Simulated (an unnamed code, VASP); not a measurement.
# PtSe2 in two plane-wave programs, part 2 of 2

Wanted: the spread between two codes on one cell, functional and k mesh. Of the first pair: The structure shown is the start of the unnamed-code relaxation below; VASP solves that cell, so the two are compared at the walk's first step.

VASP 6.6.1 and the unnamed code.

So far: The structure; the unnamed code: relaxation, PBE with D3(BJ); VASP: single point, PBE with D3(BJ), start cell, pair 1.

## (3) VASP: single point, PBE with D3(BJ), start cell, pair 1 (continued)

Level of this step: PBE with D3(BJ); plane waves and PAW (Se, Pt) (VASP).

Numbers of over 12 decimals in the logs are rounded to 6 here.

OUTCAR, selected parts (step 3):

```text
ion  position               nearest neighbor table
   1  0.333  0.667  0.000-   3 2.49   3 2.49   3 2.49
   2  0.667  0.333  0.512-   3 2.49   3 2.49   3 2.49
   3  0.000  0.000  0.256-   1 2.49   2 2.49   2 2.49   1 2.49   2 2.49   1 2.49

  LATTYP: Found a hexagonal cell.
 ALAT       =     3.6800000000
 C/A-ratio  =     1.3804347826

 Subroutine GETGRP returns: Found 12 space group operations
 (whereof  6 operations were pure point group operations)

The static configuration has the point symmetry C_3v.
 The point group associated with its full space group is D_3d.

 Found     50 irreducible k-points:

   k-points           NKPTS =     50   k-points in BZ     NKDIM =     50   number of bands    NBANDS=     17

   dimension x,y,z NGX =    24 NGY =   24 NGZ =   36
   dimension x,y,z NGXF=    48 NGYF=   48 NGZF=   72

   ENCUT  =  400.0 eV  29.40 Ry    5.42 a.u.   6.00  6.00  8.28*2*pi/ulx,y,z

   NELECT =      22.0000    total number of electrons

 k-points in reciprocal lattice and weights: Automatic mesh
   0.00000000  0.00000000  0.00000000       0.003
   0.12500000 -0.00000000  0.00000000       0.016
   0.25000000 -0.00000000  0.00000000       0.016
   0.37500000 -0.00000000  0.00000000       0.016
   0.50000000 -0.00000000  0.00000000       0.008
   0.12500000  0.12500000  0.00000000       0.016
   0.25000000  0.12500000  0.00000000       0.031
   0.37500000  0.12500000  0.00000000       0.031
   0.25000000  0.25000000  0.00000000       0.016
[...]
0.25000000  0.25000000  0.50000000       0.016
   0.37500000  0.25000000  0.50000000       0.016

 average (electrostatic) potential at core
       1 -52.5188       2 -52.5187       3 -68.4493

 E-fermi :   6.8984

 k-point     1 :       0.0000    0.0000    0.0000
  band No.  band energies     occupation
    ...
      6       2.7287      2.00000
      7       2.7287      2.00000
      8       4.0609      2.00000
      9       5.7920      2.00000
     10       5.7920      2.00000
     11       7.2396      0.00000
     12       8.2103      0.00000
     13       8.2103      0.00000
     14      10.4183      0.00000
     15      11.1407      0.00000
    ...

 k-point     2 :       0.1250   -0.0000    0.0000
  band No.  band energies     occupation
    ...
      7       2.6150      2.00000
      8       3.7554      2.00000
      9       5.2054      2.00000
     10       5.6108      2.00000
     11       6.5972      2.00000
     12       8.1762      0.00000
     13       8.2819      0.00000
     14      11.4640      0.00000
     15      12.0848      0.00000
     16      13.7335      0.00000
    ...

 k-point     3 :       0.2500   -0.0000    0.0000
  band No.  band energies     occupation
    ...
      7       2.4702      2.00000
      8       3.2376      2.00000
      9       4.6078      2.00000
     10       5.0087      2.00000
     11       5.3954      2.00000
     12       8.2099      0.00000
     13       8.6072      0.00000
     14      11.7120      0.00000
     15      13.2637      0.00000
     16      14.5559      0.00000
    ...

 Edisp (eV)   -1.46187

  Total       2.33917     2.33916     0.62926    -0.00000     0.00000     0.00000
  in kB      62.90448    62.90446    16.92205    -0.00000     0.00000     0.00000
  external pressure =       47.58 kB  Pullay stress =        0.00 kB

  energy-cutoff  :      400.00
  volume of cell :       59.58
      direct lattice vectors                 reciprocal lattice vectors
     3.680000000  0.000000000  0.000000000     0.271739130  0.156888684  0.000000000
    -1.840000000  3.186973000  0.000000000     0.000000000  0.313777368  0.000000000
     0.000000000  0.000000000  5.080000000     0.000000000  0.000000000  0.196850394

 POSITION                                       TOTAL-FORCE (eV/Angst)
 -----------------------------------------------------------------------------------
     -0.00000      2.12465      0.00000        -0.000000      0.000000     -0.476626
      1.84000      1.06232      2.60000         0.000000      0.000000      0.476626
      0.00000      0.00000      1.30000         0.000000      0.000000     -0.000000
 -----------------------------------------------------------------------------------
    total drift:                                0.000000      0.000000      0.000016

  FREE ENERGIE OF THE ION-ELECTRON SYSTEM (eV)
  ---------------------------------------------------
  free  energy   TOTEN  =       -15.6048864622 eV

  energy  without entropy=      -15.6048125883  energy(sigma->0) =      -15.60484953

 total charge
# of ion       s       p       d       tot
------------------------------------------
    1        1.486   2.250   0.072   3.808
    2        1.486   2.250   0.072   3.808
    3        0.695   0.732   8.049   9.476
--------------------------------------------------
tot          3.666   5.232   8.192  17.091

[... 3 further parts left out ...]
```

The run ends at a pressure of 4.76 GPa, with forces up to 0.48 eV/Å.

## (4) Differences

Known differences besides the potentials themselves: fixed occupations in the unnamed code, narrow Gaussian smearing in VASP; the data sets hold 50 valence electrons in the unnamed code (on its default PAW (the set named soft_2) files) and 22 in VASP; the cutoff is 420 eV in the unnamed code and 400 eV in VASP. Total energies have different zeros and are not compared.

Forces (eV/Å; atoms numbered as in POSCAR):

```tsv
atom	unnamed code x, y, z	VASP x, y, z
Se1	0.000, 0.000, -0.416	0.000, 0.000, -0.477
Se2	0.000, 0.000, 0.416	0.000, 0.000, 0.477
Pt3	0.000, 0.000, 0.000	0.000, 0.000, 0.000
```

The forces differ by 29 meV/Å r.m.s., which is 12.8 % of the r.m.s. force of 0.225 eV/Å (both taken over all components).

## (5) the unnamed code: relaxation, PBE with D3(BJ)

This run makes the geometry at which the two programs are then compared. The cell compared in this pair holds 59.15 Å³, against 59.58 Å³ for the pair before.

The structure compared here is the end of the unnamed-code relaxation.

This is the run of step 2 again, met here at its other cell.

## (6) VASP: single point, PBE with D3(BJ), cell relaxed in part, pair 2

The same cell, functional and mesh now go to VASP, with its own data sets.

INCAR

```
SYSTEM = PtSe2
PREC = Accurate
ENCUT = 500
EDIFF = 1E-06
NELM = 120
ISMEAR = 0
SIGMA = 0.01
LREAL = .FALSE.
ALGO = Normal
GGA = PE
IVDW = 12
NBANDS = 17
LASPH = .TRUE.
LORBIT = 11
LWAVE = .FALSE.
LCHARG = .FALSE.
ISIF = 2
GGA_COMPAT = .FALSE.
```

POSCAR

```
PtSe2
1.0
    3.6800000000      0.0000000000      0.0000000000
   -1.8400000000      3.1869734859      0.0000000000
    0.0000000000      0.0000000000      5.0430635532
Se Pt
2 1
Direct
    0.3333333333      0.6666666667      0.9919317714
    0.6666666667      0.3333333333      0.5198792522
    0.0000000000      0.0000000000      0.2559055118
```

KPOINTS

```
Automatic mesh
0
Gamma
8 8 6
0 0 0
```

PAW data sets: Se and Pt (PBE family, release 64).

Started as:

```console
$ mpirun -np 1 vasp_std
```

The program printed:

```text
[... set-up lines as in an earlier step ...]
 entering main loop
       N       E                     dE             d eps       ncg     rms          rms(c)
DAV:   1     0.106749062211E+03    0.10675E+03   -0.10113E+04  1700   0.112E+03
DAV:   2    -0.104507010866E+02   -0.11720E+03   -0.11438E+03  2128   0.214E+02
DAV:   3    -0.148711066507E+02   -0.44204E+01   -0.43995E+01  2050   0.428E+01
DAV:   4    -0.149001021018E+02   -0.28995E-01   -0.28985E-01  2196   0.377E+00
[...]
DAV:  11    -0.141501582145E+02   -0.71908E-05   -0.56511E-05  2158   0.496E-02    0.306E-02
DAV:  12    -0.141501603643E+02   -0.21498E-05   -0.70273E-06  1873   0.192E-02    0.831E-03
DAV:  13    -0.141501602116E+02    0.15267E-06   -0.12098E-06  1638   0.737E-03
   1 F= -.15625008E+02 E0= -.15624980E+02  d E =-.552125E-04
```

Parts of OUTCAR (step 6):

```text
 Edisp (eV)   -1.47485

  Total       1.70659     1.70659    -0.14837     0.00000     0.00000     0.00000
  in kB      46.22950    46.22950    -4.01930     0.00000     0.00000     0.00000
  external pressure =       29.48 kB  Pullay stress =        0.00 kB

 POSITION                                       TOTAL-FORCE (eV/Angst)
 -----------------------------------------------------------------------------------
     -0.00000      2.12465      5.00237         0.000000      0.000000     -0.050157
      1.84000      1.06232      2.62178        -0.000000     -0.000000      0.050157
      0.00000      0.00000      1.29055        -0.000000      0.000000     -0.000000
 -----------------------------------------------------------------------------------
    total drift:                               -0.000000     -0.000000      0.000002

  FREE ENERGIE OF THE ION-ELECTRON SYSTEM (eV)
  ---------------------------------------------------
  free  energy   TOTEN  =       -15.6250080348 eV

  energy  without entropy=      -15.6249528222  energy(sigma->0) =      -15.62498043

[... 1 part as in an earlier step ...]

[... 2 further parts left out ...]
[key lines of the parts left out:]
E-fermi :   6.8801
```

The run ends at a pressure of 2.95 GPa, with forces up to 0.050 eV/Å.

## (7) Comparison

What differs besides the data sets and the points named for the pairs above, as far as they apply: the data sets hold 50 valence electrons in the unnamed code (on its default PAW (the set named soft_2) files) and 22 in VASP; the cutoff is 420 eV in the unnamed code and 500 eV in VASP; the unnamed code's pressure holds a Pulay correction, VASP's none. Total energies have different zeros and are not compared.

Compared:

```tsv
quantity	unnamed code	VASP	difference
pressure (GPa)	3.05	2.95	+0.10
```

Forces (eV/Å; atoms numbered as in POSCAR):

```tsv
atom	unnamed code x, y, z	VASP x, y, z
Se1	0.000, 0.000, 0.000	0.000, 0.000, -0.050
Se2	0.000, 0.000, 0.000	0.000, 0.000, 0.050
Pt3	0.000, 0.000, 0.000	0.000, 0.000, 0.000
```

The forces differ by 24 meV/Å r.m.s., where the r.m.s. force is 0.000 eV/Å in the unnamed code and 0.024 eV/Å in VASP: the atoms lie near their places of rest in the unnamed code, so a percentage would say little (all taken over all components).

## (8) Summary of results

```json
{
 "r.m.s. force difference (single point, PBE with D3(BJ), start cell, pair 1)": "13 % of the r.m.s. force",
 "r.m.s. force difference (single point, PBE with D3(BJ), cell relaxed in part, pair 2)": "24 meV/Å"
}
```

The r.m.s. force difference is 13 % of the r.m.s. force (single point, PBE with D3(BJ), start cell, pair 1), beyond the 3 % picked in this series as the mark of a large difference. The data sets hold unlike numbers of valence electrons (50 in the unnamed code and 22 in VASP), so part of the differences may come from the potentials. What causes the difference of the single point, PBE with D3(BJ), start cell, pair 1 pair stays open here. What causes the difference of the single point, PBE with D3(BJ), cell relaxed in part, pair 2 pair stays open here. Such differences can come from data sets, numerical settings and the points named under the comparisons, not from the functional's error against experiment.

[Lines on the potential files, build, host, timing and source positions are cut from VASP's logs without a mark.]

[Logs are printed without paths, hosts, clocks, repeated set-up lines and the standing remarks that a program may print on its own settings, such as how far it seeks lower states.]

[Hosts, paths, dates, database ids (printed as entryN), source tags and the programs' standing remarks are cut or masked in the printed files.]

[VASP runs that did not converge can be left out without a line of their own.]
